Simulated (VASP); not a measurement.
Level of theory: PBE GGA, VASP's PBE PAW potentials (set 64) (plane waves; VASP).

Input for VASP

### POSCAR
```
Be2C
1
    0.0000000000     2.0478678087     2.0478678087
    2.0478678087     0.0000000000     2.0478678087
    2.0478678087     2.0478678087    -0.0000000000
Be C
2 1
Direct
  0.2500000000   0.2500000000   0.2500000000
  0.7500000000   0.7500000000   0.7500000000
  0.0000000000   0.0000000000   0.0000000000
```

INCAR:
```
SYSTEM = Be2C
PREC = Accurate
ENCUT = 620
EDIFF = 1E-6
NELM = 100
ALGO = Normal
LREAL = .FALSE.
LASPH = .TRUE.
ISMEAR = 0
SIGMA = 0.05
GGA = PE
LWAVE = .FALSE.
LCHARG = .FALSE.
IBRION = 2
ISIF = 3
NSW = 40
EDIFFG = -0.02
PSTRESS = 450
```

**KPOINTS**
```
K-points
0
G
9 9 9
0 0 0
```

POTCAR, in this order: Be C (PBE.64 set). Program: vasp_std.

Output of the run:

File OSZICAR:
```
       N       E                     dE             d eps       ncg     rms          rms(c)
DAV:   1     0.963813789682E+01    0.96381E+01   -0.47268E+03   560   0.107E+03
DAV:   2    -0.179176325385E+02   -0.27556E+02   -0.26085E+02   904   0.156E+02
DAV:   3    -0.183972092651E+02   -0.47958E+00   -0.41454E+00   704   0.180E+01
DAV:   4    -0.183989501381E+02   -0.17409E-02   -0.17409E-02   832   0.107E+00
DAV:   5    -0.183989558152E+02   -0.56772E-05   -0.56779E-05   744   0.257E-02    0.594E+00
DAV:   6    -0.171752932456E+02    0.12237E+01   -0.40100E+00   568   0.120E+01    0.255E+00
DAV:   7    -0.170781666131E+02    0.97127E-01   -0.27490E-01   848   0.433E+00    0.142E+00
DAV:   8    -0.170669969430E+02    0.11170E-01   -0.12333E-02   576   0.184E+00    0.129E-01
DAV:   9    -0.170670398809E+02   -0.42938E-04   -0.76029E-05   880   0.864E-02    0.983E-02
DAV:  10    -0.170670659163E+02   -0.26035E-04   -0.75820E-05   600   0.906E-02    0.847E-03
DAV:  11    -0.170670637810E+02    0.21353E-05   -0.15557E-05   648   0.241E-02    0.238E-03
DAV:  12    -0.170670637130E+02    0.67997E-07   -0.45286E-07   344   0.677E-03
   1 F= -.12242726E+02 E0= -.12242726E+02  d E =-.122427E+02
```

### OUTCAR
```
------------------------ aborting loop because EDIFF is reached ----------------------------------------
  FORCE on cell =-STRESS in cart. coord.  units (eV):
  Direction    XX          YY          ZZ          XY          YZ          ZX
  --------------------------------------------------------------------------------------
  Total        4.8236651      4.8236651      4.8236651      0.0000000     -0.0000000      0.0000000
  in kB      449.9372805    449.9372805    449.9372805      0.0000000     -0.0000000      0.0000000
  external PRESSURE =      -0.0627195 kB  Pullay stress =     450.0000000 kB
  volume of cell :       17.18
      direct lattice vectors                 reciprocal lattice vectors
     0.000000000  2.047867809  2.047867809    -0.244156384  0.244156384  0.244156384
     2.047867809  0.000000000  2.047867809     0.244156384 -0.244156384  0.244156384
     2.047867809  2.047867809  0.000000000     0.244156384  0.244156384 -0.244156384
  FREE ENERGIE OF THE ION-ELECTRON SYSTEM (eV)
  ---------------------------------------------------
  free  energy   TOTEN  =       -17.0670637130 eV

  energy  without entropy=      -17.0670637130  energy(sigma->0) =      -17.06706371
  enthalpy is  TOTEN    =       -12.2427261891 eV   P V=        4.8243375239

 reached required accuracy - stopping structural energy minimisation
```
(Selected blocks of OUTCAR.)

The compound is Be2C in the antifluorite structure. It was relaxed first under an external pressure of 45 GPa.
